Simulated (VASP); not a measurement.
These are PBE GGA, VASP's PBE PAW potentials (set 64) (plane waves; VASP) values and carry that method's errors.

The input files of a VASP run:

**INCAR**
```
# general
SYSTEM  = CeO2(111) slab
PREC    = Normal
ENCUT   = 450   # plane-wave cut-off (eV)
LREAL   = .False.   # projection in real space or not
LASPH   = .True.   # aspherical one-centre terms

# electronic loop
EDIFF   = 1E-5   # SCF stop (eV)
NELM    = 100   # most electronic steps
NELMIN  = 4
ALGO    = Normal   # blocked Davidson
LMAXMIX = 6

# smearing
ISMEAR  = 0   # Gaussian
SIGMA   = 0.05   # width (eV)

# functional
GGA     = PE

# ions
IBRION  = 2
NSW     = 50
ISIF    = 2
EDIFFG  = -0.03   # ionic stop

# output
LWAVE   = .True.
LCHARG  = .False.

# other
LDIPOL  = .True.
IDIPOL  = 3
DIPOL   = 0.5 0.5 0.5
```

### KPOINTS
```
kpoints
0
Gamma
 6 6 1
0 0 0
```

POSCAR:
```
CeO2(111) slab
1.0
  3.8636002133   0.0000000000   0.0000000000
 -1.9318001067   3.3459757845   0.0000000000
  0.0000000000   0.0000000000  30.9226797493
O Ce
10 5
Cart
  0.0000000000   0.0000000000   8.3634407330
  1.9318020384   1.1153241462  11.5180797530
 -0.0000019318   2.2306516383   9.9407757044
 -0.0000019318   2.2306516383  14.6726878503
  0.0000000000   0.0000000000  13.0953838017
  0.0000000000   0.0000000000  17.8272959476
  1.9318020384   1.1153241462  16.2499918990
  1.9318020384   1.1153241462  20.9819040449
 -0.0000019318   2.2306516383  19.4045999963
  0.0000000000   0.0000000000  22.5592390163
  1.9318020384   1.1153241462   9.1520927574
 -0.0000019318   2.2306516383  12.3067317773
  0.0000000000   0.0000000000  15.4613398746
  1.9318020384   1.1153241462  18.6159479720
 -0.0000019318   2.2306516383  21.7705869919
```

POTCAR, in this order: O Ce (PBE.64 set). Program: vasp_std.

Problem. What will the output report for the number of irreducible k-points (NKPTS), largest plane-wave count, number of space-group operations, FFT grid (NGX, NGY, NGZ)?

Solution. 
The number of irreducible k-points (NKPTS) is 7, the largest plane-wave count is 8711 and the number of space-group operations comes out as 12. The FFT grid (NGX, NGY, NGZ) comes out as 20 × 20 × 160.

The cell is a thin slab with vacuum, built from CeO2 (fluorite): (111) face. The run is not spin-polarised, so no magnetic state was tried.
